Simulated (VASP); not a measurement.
```yaml
crystal:
  lattice:
    - [1.65130, -2.84591, 0.00000]
    - [1.65130, 2.84591, 0.00000]
    - [0.00000, 0.00000, 5.30697]
  atoms:
    - { symbol: Zn, position: [0.66667, 0.33333, 0.50144] }
    - { symbol: Zn, position: [0.33333, 0.66667, 0.00144] }
    - { symbol: O, position: [0.66667, 0.33333, 0.88056] }
    - { symbol: O, position: [0.33333, 0.66667, 0.38056] }
```

Computed with PBE GGA, VASP's PBE PAW potentials (set 64) (plane waves; VASP 6.6.1). Run with 600 eV cut-off, 8×8×6 Γ-centred mesh, Gaussian smearing of 0.050 eV, potentials Zn O.

**Question.** Estimate the energy per atom (σ→0).

**Answer.** 
```
Item                           Result
---------------------  --------------
energy per atom (σ→0)  -4466 meV/atom
```

Total energies compare only between runs with the same potentials, cut-off and functional.

The compound is ZnO in the wurtzite structure. This cell was strained or had an atom moved on purpose.
